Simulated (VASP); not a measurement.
# Sn3Ge5Te8 (R-3m) in VASP: a series of runs, part 2 of 2

VASP 6.6.1. Earlier steps stand in the parts before.

**3. Relaxation of cell and atoms, PBEsol**

This run uses another cell than the first one, of 27.69 Å³/atom, 0.968 times its volume.

Contents of INCAR:

```
SYSTEM = Sn3Ge5Te8
  PREC = Accurate
  ENCUT = 600
  EDIFF = 1E-7
  ISMEAR = 0
  SIGMA = 0.03
  LREAL = .False.
  LASPH = .True.
  NELM = 80
  ALGO = Normal
  ISIF = 3
  LWAVE = .False.
  LCHARG = .False.
  GGA = PS
  IBRION = 2
  NSW = 90
  EDIFFG = -0.005
  KPAR = 4
```

Contents of KPOINTS:

```
regular mesh
0
Gamma
  6 6 5
  0 0 0
```

Contents of POSCAR:

```
Sn3Ge5Te8                               
1.0
   -6.0500082092      6.0500082092     -0.0000000000
   -6.0500082092     -0.0000000000      6.0500082092
    0.0019688216      6.0519770307      6.0519770307
  Ge              Sn              Te            
     5     3     8
Direct
     0.0000000000000000    0.0000000000000000    0.0000000000000000
     0.5000000000000000    0.0000000000000000    0.0000000000000000
     0.0000000000000000    0.5000000000000000    0.0000000000000000
     0.0000000000000000    0.0000000000000000    0.5000000000000000
     0.5000000000000000    0.5000000000000000    0.0000000000000000
     0.5000000000000000    0.0000000000000000    0.5000000000000000
     0.0000000000000000    0.5000000000000000    0.5000000000000000
     0.5000000000000000    0.5000000000000000    0.5000000000000000
     0.7500070063668713    0.7500070063668713    0.7621017821775519
     0.2378842050887053    0.7500070063668713    0.7621017821775519
     0.7500070063668713    0.2378842050887053    0.7621017821775519
     0.7560734221906612    0.7560734221906612    0.2317797334280164
     0.2439265778093388    0.2439265778093388    0.7682202665719836
     0.2499929936331286    0.7621157949112947    0.2378982178224482
     0.7621157949112947    0.2499929936331286    0.2378982178224482
     0.2499929936331286    0.2499929936331286    0.2378982178224482
```

Potentials or basis: VASP PAW PBE potentials, release 64 (Ge_d, Sn_d, Te).

Command:

```console
$ cat potpaw_PBE.64/Ge_d/POTCAR potpaw_PBE.64/Sn_d/POTCAR potpaw_PBE.64/Te/POTCAR > POTCAR
$ mpirun -np 4 vasp_std > vasp.out
```

OUTCAR:

```text
SYSTEM = Sn3Ge5Te8
   PREC = Accurate
   ENCUT = 600
   EDIFF = 1E-7
   ISMEAR = 0
   LREAL = .False.
   LASPH = .True.
   NELM = 80
   ISIF = 3
   GGA = PS
   IBRION = 2
   NSW = 90
   EDIFFG = -0.005

 ion  position               nearest neighbor table
   1  0.000  0.000  0.000-  10 2.95  11 2.95  14 2.95  15 2.95  12 2.95  13 2.95
   2  0.500  0.000  0.000-   9 2.95  16 2.95  14 2.95  11 2.95  12 2.95  13 2.95
   3  0.000  0.500  0.000-   9 2.95  16 2.95  15 2.95  10 2.95  12 2.95  13 2.95
   4  0.000  0.000  0.500-  10 3.03  15 3.03  14 3.03  11 3.03   9 3.03  16 3.03
   5  0.500  0.500  0.000-  11 3.03  14 3.03  10 3.03  15 3.03   9 3.03  16 3.03
   6  0.500  0.000  0.500-   9 3.10  16 3.10  15 3.10  10 3.10  12 3.10  13 3.10
[... 8 lines left out ...]
  15  0.762  0.250  0.238-   1 2.95   3 2.95   4 3.03   5 3.03   8 3.10   6 3.10
  16  0.250  0.250  0.238-   2 2.95   3 2.95   4 3.03   5 3.03   6 3.10   7 3.10

  LATTYP: Found a trigonal (rhomboedric) cell.
 ALAT       =     8.5587882225
 COS(alpha) =     0.5003252923

  Lattice vectors:

 A1 = (   6.0519770308,   0.0019688215,   6.0519770307)
 A2 = (   6.0519770308,   6.0519770307,   0.0019688215)
 A3 = (   0.0019688216,   6.0519770307,   6.0519770307)

Analysis of symmetry for initial positions (statically):
=====================================================================
 Subroutine PRICEL returns:
 Original cell was already a primitive cell.

 Routine SETGRP: Setting up the symmetry group for a
 trigonal (rhombohedral) supercell.

 Subroutine GETGRP returns: Found 12 space group operations
 (whereof  4 operations were pure point group operations)
 out of a pool of 12 trial point group operations.

The static configuration has the point symmetry C_2h.
 The point group associated with its full space group is D_3d.

Analysis of symmetry for dynamics (positions and initial velocities):
=====================================================================
 Subroutine PRICEL returns:
 Original cell was already a primitive cell.

 Routine SETGRP: Setting up the symmetry group for a
 trigonal (rhombohedral) supercell.

 Subroutine GETGRP returns: Found 12 space group operations
 (whereof  4 operations were pure point group operations)
 out of a pool of 12 trial point group operations.

The dynamic configuration has the point symmetry C_2h.
 The point group associated with its full space group is D_3d.

 Subroutine INISYM returns: Found 12 space group operations
 (whereof  4 operations are pure point group operations),
 and found     1 'primitive' translations

----------------------------------------------------------------------------------------

                                     Primitive cell

  volume of cell :     443.1082

  direct lattice vectors                    reciprocal lattice vectors
    -6.050008209  6.050008209  0.000000000    -0.082631075  0.082657957 -0.082631075
    -6.050008209  0.000000000  6.050008209    -0.082631075 -0.082631075  0.082657957
[... 188 lines left out ...]
------------------------ aborting loop because EDIFF is reached ----------------------------------------

  FORCE on cell =-STRESS in cart. coord.  units (eV):
  Direction    XX          YY          ZZ          XY          YZ          ZX
  --------------------------------------------------------------------------------------
  -------------------------------------------------------------------------------------
  Total       -0.0155903     -0.0155903     -0.0155903      0.0726676      0.0726676      0.0726676
  in kB       -0.0563710     -0.0563710     -0.0563710      0.2627493      0.2627493      0.2627493
  external PRESSURE =      -0.0563710 kB  Pullay stress =       0.0000000 kB

 VOLUME and BASIS-vectors are now :
 -----------------------------------------------------------------------------
  energy-cutoff  :      600.00
  volume of cell :      443.11
      direct lattice vectors                 reciprocal lattice vectors
    -6.050008209  6.050008209  0.000000000    -0.082631075  0.082657957 -0.082631075
    -6.050008209  0.000000000  6.050008209    -0.082631075 -0.082631075  0.082657957
     0.001968822  6.051977031  6.051977031     0.082604194  0.082604194  0.082604194

 POSITION                                       TOTAL-FORCE (eV/Angst)
 -----------------------------------------------------------------------------------
      0.00000      0.00000      0.00000         0.000000      0.000000      0.000000
     -3.02500      3.02500      0.00000         0.000000      0.000000      0.000000
     -3.02500      0.00000      3.02500         0.000000      0.000000      0.000000
      0.00098      3.02599      3.02599         0.000000      0.000000      0.000000
     -6.05001      3.02500      3.02500         0.000000      0.000000      0.000000
     -3.02402      6.05099      3.02599         0.000000      0.000000      0.000000
[... 8 lines left out ...]
     -6.12280      6.05056      2.95221        -0.000754      0.000194     -0.000754
     -3.02445      2.95221      2.95221         0.000194     -0.000754     -0.000754
 -----------------------------------------------------------------------------------
    total drift:                                0.000000      0.000000     -0.000000

  FREE ENERGIE OF THE ION-ELECTRON SYSTEM (eV)
  ---------------------------------------------------
  free  energy   TOTEN  =       -68.0419249366 eV

  energy  without entropy=      -68.0416368320  energy(sigma->0) =      -68.04178088

--------------------------------------- Ionic step        2  -------------------------------------------

 number of electron     159.9999955 magnetization

 Free energy of the ion-electron system (eV)
  ---------------------------------------------------
  ext. energy  EPLUGINS =         0.00000000
  ---------------------------------------------------
  free energy    TOTEN  =       -68.04200706 eV

  energy without entropy =      -68.04172325  energy(sigma->0) =      -68.04186516

 E-fermi :   6.8079     XC(G=0):  -9.9794

 val. band max:        6.7903132121   @ k =   0.0000   0.0000   0.0000
 cond. band min:       6.8099038434   @ k =   0.0000   0.0000   0.0000
 fundamental gap:      0.0195906313
 Fermi energy:         6.8078999476

 k-point     1 :       0.0000    0.0000    0.0000
  band No.  band energies     occupation
      1     -18.3635      2.00000
      2     -18.3635      2.00000
      3     -18.3633      2.00000
      4     -18.3633      2.00000
      5     -18.3576      2.00000
      6     -18.3573      2.00000
[... 2269 lines left out ...]
     91       9.4299      0.00000
     92       9.5746      0.00000

 [... further k-points ...]

 [bands above 92 left out]

------------------------ aborting loop because EDIFF is reached ----------------------------------------

  FORCE on cell =-STRESS in cart. coord.  units (eV):
  Direction    XX          YY          ZZ          XY          YZ          ZX
  --------------------------------------------------------------------------------------
  -------------------------------------------------------------------------------------
  Total        0.0258993      0.0258993      0.0258993      0.0463068      0.0463068      0.0463068
  in kB        0.0936592      0.0936592      0.0936592      0.1674584      0.1674584      0.1674584
  external PRESSURE =       0.0936592 kB  Pullay stress =       0.0000000 kB

 VOLUME and BASIS-vectors are now :
 -----------------------------------------------------------------------------
  energy-cutoff  :      600.00
  volume of cell :      443.05
      direct lattice vectors                 reciprocal lattice vectors
    -6.048398227  6.048398227 -0.000000000    -0.082634974  0.082698056 -0.082634974
    -6.048398227 -0.000000000  6.048398227    -0.082634974 -0.082634974  0.082698056
     0.004620765  6.053018992  6.053018992     0.082571891  0.082571891  0.082571891

 POSITION                                       TOTAL-FORCE (eV/Angst)
 -----------------------------------------------------------------------------------
    -12.09680      6.04840      6.04840        -0.000000      0.000000     -0.000000
     -9.07260      3.02420      6.04840         0.000000      0.000000     -0.000000
     -9.07260      6.04840      3.02420        -0.000000      0.000000     -0.000000
    -12.09449      9.07491      9.07491         0.000000      0.000000     -0.000000
     -6.04840      3.02420      3.02420        -0.000000      0.000000     -0.000000
     -9.07029      6.05071      9.07491        -0.000000      0.000000     -0.000000
[... 8 lines left out ...]
     -6.12057      6.04959      2.95202        -0.000483     -0.000102     -0.000483
     -3.02301      2.95202      2.95202        -0.000102     -0.000483     -0.000483
 -----------------------------------------------------------------------------------
    total drift:                                0.000000      0.000000      0.000000

  FREE ENERGIE OF THE ION-ELECTRON SYSTEM (eV)
  ---------------------------------------------------
  free  energy   TOTEN  =       -68.0420070600 eV

  energy  without entropy=      -68.0417232519  energy(sigma->0) =      -68.04186516

 reached required accuracy - stopping structural energy minimisation
```

It took 34 min on 4 MPI ranks of Intel Xeon Platinum 8488C (Sapphire Rapids), shared host; peak memory 2.2 GiB.

Results:

```yaml
Free_energy: -68.0420 eV
Relaxed_volume: 27.69 Å³/atom
Relaxed_cell: a = 8.554 Å, b = 8.554 Å, c = 8.560 Å, α = 60.03°, β = 60.03°, γ = 60.00°
Space_group_after_relaxing_to_0.05_Å: R-3m (No. 166)
Energy_gained_by_relaxing: 0.0 meV/atom
Ionic_steps: 2
Pressure_after_relaxing: 0.0 GPa
Largest_force_after_relaxing: 0.005 eV/Å
Band_gap_on_the_k_mesh: 0.02 eV, direct
```

Forces in eV/Å, atoms in the order of the input:
```
Ge   0.000  0.000  0.000
Ge   0.000  0.000  0.000
Ge   0.000  0.000  0.000
Ge   0.000  0.000  0.000
Ge   0.000  0.000  0.000
Sn   0.000  0.000  0.000
Sn   0.000  0.000  0.000
Sn   0.000  0.000  0.000
Te   0.000  0.000  0.000
Te   0.000  0.000  0.000
Te   0.000  0.000  0.000
Te  -0.003 -0.003 -0.003
Te   0.003  0.003  0.003
Te   0.000  0.000  0.000
Te   0.000  0.000  0.000
Te   0.000  0.000  0.000
```

Final structure:
```
Ge Sn Te
1.0
    -6.04840    6.04840    0.00000
    -6.04840    0.00000    6.04840
     0.00462    6.05302    6.05302
Ge Sn Te
5 3 8
Direct
  0.00000 0.00000 0.00000
  0.50000 0.00000 0.00000
  0.00000 0.50000 0.00000
  0.00000 0.00000 0.50000
  0.50000 0.50000 0.00000
  0.50000 0.00000 0.50000
  0.00000 0.50000 0.50000
  0.50000 0.50000 0.50000
  0.75001 0.75001 0.76211
  0.23788 0.75001 0.76211
  0.75001 0.23788 0.76211
  0.75609 0.75609 0.23173
  0.24391 0.24391 0.76827
  0.24999 0.76212 0.23789
  0.76212 0.24999 0.23789
  0.24999 0.24999 0.23789
```

Caveat: the PAW data sets were made with another functional, which shifts forces and pressure a little; spin-orbit coupling is left out, which moves the levels of the heavy elements; an odd mesh through Γ misses points on the zone boundary, where band edges often lie.
